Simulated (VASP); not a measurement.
Computed with PBE GGA, VASP's PBE PAW potentials (set 64) (plane waves; VASP 6.6.1).

Input for VASP

**KPOINTS**
```
Automatic mesh
0
Gamma
1 1 1
0 0 0
```

POSCAR:
```
Te54
1
    6.6900000000   -11.5874190000     0.0000000000
    6.6900000000    11.5874190000     0.0000000000
    0.0000000000     0.0000000000    11.8600000000
Te
54
Direct
  0.0000000000   0.0876670000   0.3333340000
  0.2456670000   0.2456670000   0.0000000000
  0.0876670000   0.0000000000   0.1666660000
  0.0000000000   0.0876670000   0.8333340000
  0.2456670000   0.2456670000   0.5000000000
  0.0876670000   0.0000000000   0.6666660000
  0.0000000000   0.4210000000   0.3333340000
  0.2456670000   0.5790000000   0.0000000000
  0.0876670000   0.3333330000   0.1666660000
  0.0000000000   0.4210000000   0.8333340000
  0.2456670000   0.5790000000   0.5000000000
  0.0876670000   0.3333330000   0.6666660000
  0.0000000000   0.7543330000   0.3333340000
  0.2456670000   0.9123330000   0.0000000000
  0.0876670000   0.6666670000   0.1666660000
  0.0000000000   0.7543330000   0.8333340000
  0.2456670000   0.9123330000   0.5000000000
  0.0876670000   0.6666670000   0.6666660000
  0.3333330000   0.0876670000   0.3333340000
  0.5790000000   0.2456670000   0.0000000000
  0.4210000000   0.0000000000   0.1666660000
  0.3333330000   0.0876670000   0.8333340000
  0.5790000000   0.2456670000   0.5000000000
  0.4210000000   0.0000000000   0.6666660000
  0.3333330000   0.4210000000   0.3333340000
  0.5790000000   0.5790000000   0.0000000000
  0.4210000000   0.3333330000   0.1666660000
  0.3333330000   0.4210000000   0.8333340000
  0.5790000000   0.5790000000   0.5000000000
  0.4210000000   0.3333330000   0.6666660000
  0.3333330000   0.7543330000   0.3333340000
  0.5790000000   0.9123330000   0.0000000000
  0.4210000000   0.6666670000   0.1666660000
  0.3333330000   0.7543330000   0.8333340000
  0.5790000000   0.9123330000   0.5000000000
  0.4210000000   0.6666670000   0.6666660000
  0.6666670000   0.0876670000   0.3333340000
  0.9123330000   0.2456670000   0.0000000000
  0.7543330000   0.0000000000   0.1666660000
  0.6666670000   0.0876670000   0.8333340000
  0.9123330000   0.2456670000   0.5000000000
  0.7543330000   0.0000000000   0.6666660000
  0.6666670000   0.4210000000   0.3333340000
  0.9123330000   0.5790000000   0.0000000000
  0.7543330000   0.3333330000   0.1666660000
  0.6666670000   0.4210000000   0.8333340000
  0.9123330000   0.5790000000   0.5000000000
  0.7543330000   0.3333330000   0.6666660000
  0.6666670000   0.7543330000   0.3333340000
  0.9123330000   0.9123330000   0.0000000000
  0.7543330000   0.6666670000   0.1666660000
  0.6666670000   0.7543330000   0.8333340000
  0.9123330000   0.9123330000   0.5000000000
  0.7543330000   0.6666670000   0.6666660000
```

### INCAR
```
! general
SYSTEM     =Te54
PREC       =Normal
ENCUT      =300
LREAL      =Auto
ISYM       =0

! electronic loop
EDIFF      =1E-5
NELM       =100
NELMIN     =4
ALGO       =Fast

! smearing
ISMEAR     =-1
SIGMA      =0.0259

! functional
GGA        =PE

! ions
IBRION     =0
NSW        =200
ISIF       =2
POTIM      =2.5
TEBEG      =300
TEEND      =300
MDALGO     =2
SMASS      =0
RANDOM_SEED=216614 0 0

! output
LWAVE      =.False.
LCHARG     =.False.
```

POTCAR, in this order: Te (PBE.64 set). Program: vasp_gam.

The resulting files:

OSZICAR:
```
...
    186 T=   303. E= -.16410577E+03 F= -.16392556E+03 E0= -.16391049E+03  EK= 0.20767E+01 SP= -.23E+01 SK= 0.13E-01
       N       E                     dE             d eps       ncg     rms          rms(c)
DAV:   1    -0.163909082328E+03    0.16477E-01   -0.19193E-03   680   0.688E-01    0.343E-02
RMM:   2    -0.163909276109E+03   -0.19378E-03   -0.19810E-03   411   0.602E-02    0.406E-02
RMM:   3    -0.163909328296E+03   -0.52186E-04   -0.50933E-04   475   0.290E-02    0.635E-02
RMM:   4    -0.163909335773E+03   -0.74770E-05   -0.77540E-05   307   0.108E-02
    187 T=   295. E= -.16410578E+03 F= -.16390934E+03 E0= -.16389477E+03  EK= 0.20242E+01 SP= -.22E+01 SK= 0.13E-01
       N       E                     dE             d eps       ncg     rms          rms(c)
DAV:   1    -0.163893272837E+03    0.16055E-01   -0.43168E-03   670   0.676E-01    0.131E-01
RMM:   2    -0.163893619519E+03   -0.34668E-03   -0.37063E-03   394   0.870E-02    0.107E-01
RMM:   3    -0.163893712483E+03   -0.92965E-04   -0.94257E-04   490   0.437E-02    0.717E-02
RMM:   4    -0.163893726789E+03   -0.14306E-04   -0.17100E-04   382   0.162E-02    0.836E-03
RMM:   5    -0.163893727869E+03   -0.10800E-05   -0.28293E-05   261   0.749E-03
    188 T=   288. E= -.16410573E+03 F= -.16389373E+03 E0= -.16387964E+03  EK= 0.19741E+01 SP= -.22E+01 SK= 0.12E-01
       N       E                     dE             d eps       ncg     rms          rms(c)
DAV:   1    -0.163879462839E+03    0.14264E-01   -0.22415E-03   680   0.670E-01    0.292E-01
RMM:   2    -0.163879641065E+03   -0.17823E-03   -0.20422E-03   408   0.631E-02    0.151E-01
RMM:   3    -0.163879692172E+03   -0.51108E-04   -0.55396E-04   481   0.314E-02    0.156E-02
RMM:   4    -0.163879698610E+03   -0.64378E-05   -0.93023E-05   332   0.119E-02
    189 T=   281. E= -.16410574E+03 F= -.16387970E+03 E0= -.16386607E+03  EK= 0.19282E+01 SP= -.22E+01 SK= 0.10E-01
       N       E                     dE             d eps       ncg     rms          rms(c)
DAV:   1    -0.163867745581E+03    0.11947E-01   -0.24136E-03   664   0.659E-01    0.383E-02
RMM:   2    -0.163867978593E+03   -0.23301E-03   -0.23648E-03   397   0.687E-02    0.430E-02
RMM:   3    -0.163868043198E+03   -0.64605E-04   -0.63142E-04   489   0.345E-02    0.714E-02
RMM:   4    -0.163868052704E+03   -0.95060E-05   -0.10107E-04   329   0.121E-02    0.800E-02
RMM:   5    -0.163868054722E+03   -0.20186E-05   -0.16324E-05   240   0.567E-03
    190 T=   276. E= -.16410578E+03 F= -.16386805E+03 E0= -.16385485E+03  EK= 0.18883E+01 SP= -.21E+01 SK= 0.81E-02
       N       E                     dE             d eps       ncg     rms          rms(c)
DAV:   1    -0.163858952666E+03    0.91000E-02   -0.24813E-03   662   0.650E-01    0.614E-01
RMM:   2    -0.163859157749E+03   -0.20508E-03   -0.24472E-03   395   0.679E-02    0.391E-01
RMM:   3    -0.163859213432E+03   -0.55683E-04   -0.64782E-04   426   0.367E-02    0.259E-02
RMM:   4    -0.163859220544E+03   -0.71119E-05   -0.16227E-04   418   0.174E-02    0.184E-02
RMM:   5    -0.163859223368E+03   -0.28242E-05   -0.30881E-05   252   0.790E-03
    191 T=   271. E= -.16410574E+03 F= -.16385922E+03 E0= -.16384641E+03  EK= 0.18555E+01 SP= -.21E+01 SK= 0.57E-02
       N       E                     dE             d eps       ncg     rms          rms(c)
DAV:   1    -0.163853564487E+03    0.56561E-02   -0.15833E-03   680   0.651E-01    0.709E-01
RMM:   2    -0.163853890740E+03   -0.32625E-03   -0.36897E-03   428   0.690E-02    0.392E-01
RMM:   3    -0.163853960595E+03   -0.69855E-04   -0.83227E-04   452   0.355E-02    0.294E-02
RMM:   4    -0.163853973271E+03   -0.12676E-04   -0.17177E-04   401   0.157E-02    0.953E-03
RMM:   5    -0.163853975691E+03   -0.24203E-05   -0.29416E-05   255   0.711E-03
    192 T=   267. E= -.16410570E+03 F= -.16385398E+03 E0= -.16384151E+03  EK= 0.18311E+01 SP= -.21E+01 SK= 0.35E-02
       N       E                     dE             d eps       ncg     rms          rms(c)
DAV:   1    -0.163852496973E+03    0.14763E-02   -0.55221E-03   664   0.642E-01    0.143E-01
RMM:   2    -0.163852839612E+03   -0.34264E-03   -0.35215E-03   393   0.844E-02    0.113E-01
RMM:   3    -0.163852926930E+03   -0.87318E-04   -0.82583E-04   487   0.416E-02    0.626E-02
RMM:   4    -0.163852938663E+03   -0.11733E-04   -0.13171E-04   335   0.145E-02    0.106E-02
RMM:   5    -0.163852940810E+03   -0.21473E-05   -0.24614E-05   251   0.669E-03
    193 T=   265. E= -.16410576E+03 F= -.16385294E+03 E0= -.16384080E+03  EK= 0.18158E+01 SP= -.21E+01 SK= 0.17E-02
       N       E                     dE             d eps       ncg     rms          rms(c)
DAV:   1    -0.163855833478E+03   -0.28948E-02   -0.18803E-03   678   0.642E-01    0.603E-02
RMM:   2    -0.163856056256E+03   -0.22278E-03   -0.22487E-03   405   0.650E-02    0.105E-02
RMM:   3    -0.163856113307E+03   -0.57051E-04   -0.55703E-04   476   0.316E-02    0.293E-02
RMM:   4    -0.163856121366E+03   -0.80587E-05   -0.87141E-05   315   0.113E-02
    194 T=   264. E= -.16410582E+03 F= -.16385612E+03 E0= -.16384426E+03  EK= 0.18101E+01 SP= -.21E+01 SK= 0.49E-03
       N       E                     dE             d eps       ncg     rms          rms(c)
DAV:   1    -0.163863503650E+03   -0.73903E-02   -0.16749E-03   648   0.640E-01    0.291E-02
RMM:   2    -0.163863710565E+03   -0.20692E-03   -0.20940E-03   411   0.600E-02    0.340E-02
RMM:   3    -0.163863764533E+03   -0.53968E-04   -0.52832E-04   468   0.295E-02    0.519E-02
RMM:   4    -0.163863773338E+03   -0.88052E-05   -0.91093E-05   316   0.114E-02
    195 T=   265. E= -.16410582E+03 F= -.16386377E+03 E0= -.16385215E+03  EK= 0.18141E+01 SP= -.21E+01 SK= 0.11E-04
       N       E                     dE             d eps       ncg     rms          rms(c)
DAV:   1    -0.163875809583E+03   -0.12045E-01   -0.14851E-03   686   0.641E-01    0.144E-01
RMM:   2    -0.163875963677E+03   -0.15409E-03   -0.16352E-03   406   0.564E-02    0.106E-01
RMM:   3    -0.163876005961E+03   -0.42284E-04   -0.44199E-04   467   0.289E-02    0.167E-02
RMM:   4    -0.163876013016E+03   -0.70551E-05   -0.96435E-05   330   0.120E-02
    196 T=   267. E= -.16410567E+03 F= -.16387601E+03 E0= -.16386459E+03  EK= 0.18282E+01 SP= -.21E+01 SK= 0.22E-03
       N       E                     dE             d eps       ncg     rms          rms(c)
DAV:   1    -0.163892686981E+03   -0.16681E-01   -0.98801E-04   620   0.645E-01    0.245E-01
RMM:   2    -0.163892786685E+03   -0.99704E-04   -0.11004E-03   414   0.457E-02    0.130E-01
RMM:   3    -0.163892816498E+03   -0.29812E-04   -0.32414E-04   461   0.232E-02    0.134E-02
RMM:   4    -0.163892821339E+03   -0.48417E-05   -0.56061E-05   294   0.926E-03
    197 T=   270. E= -.16410581E+03 F= -.16389282E+03 E0= -.16388156E+03  EK= 0.18515E+01 SP= -.21E+01 SK= 0.10E-02
       N       E                     dE             d eps       ncg     rms          rms(c)
DAV:   1    -0.163913550909E+03   -0.20734E-01   -0.76456E-04   568   0.651E-01    0.553E-02
RMM:   2    -0.163913643985E+03   -0.93076E-04   -0.95589E-04   433   0.381E-02    0.451E-02
RMM:   3    -0.163913665163E+03   -0.21177E-04   -0.21730E-04   423   0.187E-02    0.226E-02
RMM:   4    -0.163913668212E+03   -0.30486E-05   -0.32613E-05   269   0.794E-03
    198 T=   275. E= -.16410596E+03 F= -.16391367E+03 E0= -.16390253E+03  EK= 0.18835E+01 SP= -.21E+01 SK= 0.21E-02
       N       E                     dE             d eps       ncg     rms          rms(c)
DAV:   1    -0.163937719107E+03   -0.24054E-01   -0.10020E-03   646   0.659E-01    0.326E-02
RMM:   2    -0.163937843755E+03   -0.12465E-03   -0.12612E-03   421   0.469E-02    0.757E-03
RMM:   3    -0.163937877217E+03   -0.33462E-04   -0.33417E-04   450   0.227E-02    0.181E-02
RMM:   4    -0.163937882408E+03   -0.51910E-05   -0.55649E-05   294   0.917E-03
    199 T=   281. E= -.16410602E+03 F= -.16393788E+03 E0= -.16392683E+03  EK= 0.19230E+01 SP= -.21E+01 SK= 0.34E-02
       N       E                     dE             d eps       ncg     rms          rms(c)
DAV:   1    -0.163964710813E+03   -0.26834E-01   -0.12072E-03   668   0.668E-01    0.189E-02
RMM:   2    -0.163964865864E+03   -0.15505E-03   -0.15599E-03   421   0.526E-02    0.193E-02
RMM:   3    -0.163964906334E+03   -0.40470E-04   -0.40136E-04   446   0.251E-02    0.358E-02
RMM:   4    -0.163964913702E+03   -0.73678E-05   -0.77378E-05   310   0.103E-02
    200 T=   287. E= -.16410627E+03 F= -.16396491E+03 E0= -.16395391E+03  EK= 0.19686E+01 SP= -.21E+01 SK= 0.44E-02
```

File OUTCAR:
```
------------------------ aborting loop because EDIFF is reached ----------------------------------------
  FORCE on cell =-STRESS in cart. coord.  units (eV):
  Direction    XX          YY          ZZ          XY          YZ          ZX
  --------------------------------------------------------------------------------------
  Total       26.1966747     26.2439992     13.8961098      0.0543692     -2.4094469     -1.7719338
  in kB       22.8259696     22.8672050     12.1081085      0.0473735     -2.0994253     -1.5439405
  external PRESSURE =      19.2670944 kB  Pullay stress =       0.0000000 kB
  kinetic pressure (ideal gas correction) =      1.13 kB
  total pressure  =     20.40 kB
  Total+kin.    23.713      23.953      13.525       0.200      -2.335      -1.640
  volume of cell :     1838.77
      direct lattice vectors                 reciprocal lattice vectors
     6.690000000-11.587419000  0.000000000     0.074738416 -0.043150248  0.000000000
     6.690000000 11.587419000  0.000000000     0.074738416  0.043150248  0.000000000
     0.000000000  0.000000000 11.860000000     0.000000000  0.000000000  0.084317032
 POSITION                                       TOTAL-FORCE (eV/Angst)
 -----------------------------------------------------------------------------------
      0.91479      0.81893      4.14654         0.636201      0.421960     -1.522370
      3.44242     -0.45712      0.41874        -0.246614     -0.065079     -0.267417
      7.18671     10.45390      1.84544        -0.424864     -0.023248      0.500023
      1.02130      0.79545     10.03476        -0.145891      0.256398      0.175866
      3.23076     -0.17654      5.92115         0.140209     -0.044352      0.099767
      0.70621     -1.15230      8.07574        -0.364213      0.070394     -0.146661
      9.35321     -6.81902      3.85277        -0.261307      0.095831      0.013608
      5.37679      4.18965      0.14186         0.373963     -0.299381     -0.099675
      2.65596      2.84539      1.72129         0.484624     -0.290517      0.689748
      9.36555     -6.58902      9.62001         0.222452      0.176710      0.330598
      5.52372      4.21885      5.99832        -0.090875      0.159584     -0.366357
      2.86017      3.00526      7.71324        -0.291459     -0.148699     -0.124530
     11.56686     -2.65100      4.06348        -0.209104     -0.232394      0.165486
      7.73298      7.66534     11.63768        -0.499461     -0.230329      0.276935
      5.16005      6.89527      2.08298        -0.012668     -0.149418     -0.194664
     11.75878     -2.74926      9.87291        -0.366805      0.022712      0.317685
      7.62988      8.00256      5.63931         0.125888     -0.411272      0.247201
      5.56537      6.70766      8.04419        -0.196489      0.247344     -0.097414
      2.70266     -2.83926      3.55799         0.305961      0.418958      0.403720
      5.44502     -3.87836     11.77610         0.259457      0.120643      0.703916
      9.51025      6.61426      1.78579        -0.094370     -0.332037     -0.192435
      2.83309     -2.92787      9.79427         0.223126      0.218573     -0.508846
      5.61480     -3.44163      5.97427        -0.240779     -0.170073     -0.137460
      9.45787      6.76957      7.67259        -0.031541     -0.050345     -0.048540
      4.74815      1.32014      4.02010         0.188604      0.083907      0.317195
      7.64346      0.15783     11.61717        -0.054134     -0.269768      0.319508
      5.47951     -0.72082      2.28619         0.346020     -0.437436      0.004828
      4.78762      0.81110     10.11986        -0.063400      0.408074     -0.076548
      7.97683      0.20465      5.76530        -0.806953     -0.269375      0.022479
      5.19234     -1.03716      7.85896         0.231294      0.054830      0.195263
      7.56306      4.89989      4.04895        -0.305317     -0.426080     -0.123204
      9.95939      3.59063      0.07575         0.068835      0.196844     -0.021060
      7.04637      2.75212      2.13330         0.044012      0.658820     -0.103385
      7.29178      4.58605      9.91404         0.083407     -0.228319      0.226577
     10.05345      3.72946      6.02673        -0.409053     -0.200087      0.221407
      6.46733      2.51143      7.97835         0.545833      0.089943      0.275245
      4.76973     -6.38268      4.07271         0.466477     -0.397814     -0.133497
      7.68487     -7.67769     11.72175        -0.670143      0.341103     -0.567356
      5.27811     -8.60247      2.05894        -0.189030      0.178230      0.000825
      4.82881     -6.53062      9.93923         0.113523     -0.466782      0.024232
      7.44216     -7.67656      5.94106         0.410421     -0.072950     -0.320947
      5.19560     -8.73825      8.06844         0.124634      0.311659     -0.137886
      7.72152     -3.28166      4.20064        -0.011027      0.215620     -0.546093
      9.93242     -4.00418      0.05279         0.298803      0.170176     -0.185147
      7.10122     -5.25566      2.02621         0.026749      0.523184     -0.059945
      7.40254     -2.97619      9.96317         0.063677      0.262924      0.165658
     10.18681     -4.25522      6.15445         0.043498      0.228658     -0.293858
      7.08799     -4.90868      7.99874         0.032388     -0.368326     -0.260897
      9.53345      1.12848      3.72056         0.364540      0.146105     -0.246533
     12.17867      0.38209      0.17677         0.189547     -0.170270     -0.425688
      9.56769     -0.97613      1.78999        -0.095058      0.150317     -0.030412
      9.34398      1.00861      9.61128         0.287657      0.237736      0.048332
     12.43147      0.15580      5.81283        -1.026338     -0.419957      1.462202
      9.43848     -1.10249      7.74430         0.404832     -0.235477      0.068497
 -----------------------------------------------------------------------------------
    total drift:                               -0.000261      0.057452      0.037977
  FREE ENERGIE OF THE ION-ELECTRON SYSTEM (eV)
  ---------------------------------------------------
  free  energy   TOTEN  =      -163.9649137017 eV

  energy  without entropy=     -163.9429095044  energy(sigma->0) =     -163.95391160
  ENERGY OF THE ELECTRON-ION-THERMOSTAT SYSTEM (eV)
  ---------------------------------------------------
% ion-electron   TOTEN  =      -163.964914  see above
  kinetic energy EKIN   =         1.968623
  kin. lattice  EKIN_LAT=         0.000000  (temperature  287.36 K)
  nose potential ES     =        -2.114418
  nose kinetic   EPS    =         0.004440
  ---------------------------------------------------
  total energy   ETOTAL =      -164.106269 eV
```
(Selected blocks of OUTCAR.)

### CONTCAR
```
Te54
   1.00000000000000
     6.6900000000000004  -11.5874190000000006    0.0000000000000000
     6.6900000000000004   11.5874190000000006    0.0000000000000000
     0.0000000000000000    0.0000000000000000   11.8599999999999994
  Te
    54
Direct
     0.0330329829951788    0.1037068276106676    0.3496242457444930
     0.2770058189425164    0.2375561933777874    0.0353069196923146
     0.0860349258517680   -0.0117879033607341    0.1556019213862007
     0.0420065699223368    0.1106542731759012    0.8461014638061151
     0.2490794637593578    0.2338435995820483    0.4992541760506555
     0.1025027462027633    0.0030589241025869    0.6809220507649373
    -0.0067134335802179    0.4048021416516354    0.3248545197697869
     0.2210684101155121    0.5826376755290809    0.0119614392305529
     0.0757228472614666    0.3212813460565874    0.1451341449163757
    -0.0157156590833162    0.4156489659012849    0.8111309106772491
     0.2307898519882011    0.5948784198167364    0.5057602989118556
     0.0840870394112777    0.3434424071727284    0.6503577711907874
    -0.0211203201303531    0.7500973352313595    0.3426202511735565
     0.2471890515423235    0.9087119983554049   -0.0187450878623822
     0.0881208831163227    0.6831864490838951    0.1756303518611336
    -0.0025360920208239    0.7602016549323257    0.8324542044543489
     0.2249328744653151    0.9155581212926674    0.4754901734082564
     0.1265097986563665    0.7053843463081124    0.6782625761930624
     0.3245077529822746    0.0794779812403065    0.2999991309125408
     0.5743046431978946    0.2396004359280105   -0.0070738733764114
     0.4253739461948837   -0.0038124578819787    0.1505723942488745
     0.3380786800466336    0.0854019069028691    0.8258233573617466
     0.5681479421596848    0.2711339984538518    0.5037329176106083
     0.4147572754023271   -0.0010251113122598    0.6469304365828576
     0.2979045699278142    0.4118333569549666    0.3389626891389722
     0.5644498628844347    0.5780704591759183   -0.0204749437034801
     0.4406334454862211    0.3784262159370633    0.1927647024501903
     0.3228200113631291    0.3928186143072186    0.8532762093177582
     0.5873447923306089    0.6050065286981826    0.4861128384932831
     0.4328207278599160    0.3433134707157564    0.6626439509014718
     0.3538197234699798    0.7766830140710879    0.3413952311221188
     0.5894124378080113    0.8992854765714809    0.0063866398029614
     0.4078801562798759    0.6453895757050661    0.1798735150509945
     0.3470866707028480    0.7428654880485286    0.8359223125066981
     0.5904521397553866    0.9123059585497025    0.5081559757415315
     0.3749894169841448    0.5917267593530876    0.6727106703758069
     0.6318962225239025    0.0810677557666116    0.3433990367761434
     0.9056487776232395    0.2430606693757396   -0.0116565259030138
     0.7656758668135771    0.0232785741075300    0.1736040472160479
     0.6426954324412923    0.0791000752939090    0.8380465209419609
     0.8874604698981937    0.2249694996917928    0.5009324815920617
     0.7653689240185931    0.0112533324991039    0.6803069354843371
     0.7186988328234862    0.4354902070353465    0.3541855093752489
     0.9151147600375666    0.5695522146904025    0.0044509137624144
     0.7575164580843442    0.3039506726498650    0.1708442399272511
     0.6816773480190904    0.4248305768631198    0.8400653207194329
     0.9449596663420166    0.5777324438555405    0.5189251394148793
     0.7415555729122305    0.3179344036707176    0.6744301203321027
     0.6638204171139855    0.7612087957754156    0.3137062591243029
     0.8937275226848926    0.9267017520233390    0.0149049593977720
     0.7571941809634730    0.6729534635270311    0.1509270068441048
     0.6548325599411511    0.7418758332528557    0.8103942230701568
     0.9223852547974468    0.9358309903132125    0.4901209311256786
     0.7529897787094481    0.6578442923695303    0.6529763948912952
```

The cell is a supercell, built from Te (trig). Its lattice is the typed one, not relaxed at this level. With only the Γ point in a cell this small, the pressure and forces aren't converged with k-points, and 200 steps are too few for thermal averages.
